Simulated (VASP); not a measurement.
VASP runs on CsHgF$_{3}$ (space group Pm-3m) share one base input (PBE GGA, plane waves, VASP's PBE PAW potentials (set 64)) and change the settings named in each case.

POSCAR:
```
CsHgF3
1
    4.5954500000     0.0000000000     0.0000000000
    0.0000000000     4.5954500000     0.0000000000
    0.0000000000     0.0000000000     4.5954500000
Cs Hg F
1 1 3
Direct
  0.0000000000   0.0000000000   0.0000000000
  0.5000000000   0.5000000000   0.5000000000
  0.0000000000   0.5000000000   0.5000000000
  0.5000000000   0.0000000000   0.5000000000
  0.5000000000   0.5000000000   0.0000000000
```

### KPOINTS
```
Automatic mesh
0
Gamma
5 5 5
0 0 0
```

### INCAR
```
! general
SYSTEM  = CsHgF3
PREC    = Accurate
ENCUT   = 520   ! plane-wave cut-off (eV)
LREAL   = .False.   ! projection in real space or not
LASPH   = .True.

! electronic loop
EDIFF   = 1E-6   ! SCF stop (eV)
NELM    = 100   ! most electronic steps
ALGO    = Normal
LMAXMIX = 6   ! l cut-off of mixed one-centre charges

! smearing
ISMEAR  = 0
SIGMA   = 0.05   ! width (eV)

! functional
GGA     = PE

! ions
ISIF    = 2   ! forces and stress, cell fixed

! output
LWAVE   = .False.
LCHARG  = .False.
```

POTCAR, in this order: Cs_sv Hg F (PBE.64 set). Program: vasp_std.

```csv
change,E(σ→0) (eV/atom),pressure (GPa),−TS (eV)
base run,-3.2667,2.80,0.0000
SIGMA = 0.1,-3.2667,2.80,0.0000
"ISMEAR = -1, SIGMA = 0.5",-3.2520,3.20,-0.3521
"ISMEAR = 2, SIGMA = 0.01",-3.2667,2.80,0.0000
"ISMEAR = 1, SIGMA = 0.01",-3.2667,2.80,0.0002
"ISMEAR = 2, SIGMA = 0.2",-3.2660,2.80,0.0046
ISMEAR = 1,-3.2665,2.80,0.0012
"ISMEAR = -5, SIGMA removed",-3.2667,2.80,0.0000
"ISMEAR = -4, SIGMA removed",-3.2667,2.80,0.0000
```
 Unless said otherwise, spin-orbit coupling is left out, though it shifts the bands of the heavy elements here.

Left out are runs that ran out of time, are held back, or changed the cell or the kind of run, fixed moments of cells without a moment, rows past the twelfth, gaps on odd meshes, pressures of charged cells and columns that move by less than the noise.

The structure comes from a computed database's CsHgF3 entry (Pm-3m); how it stands against other phases isn't given here. The cell was not relaxed at this level.
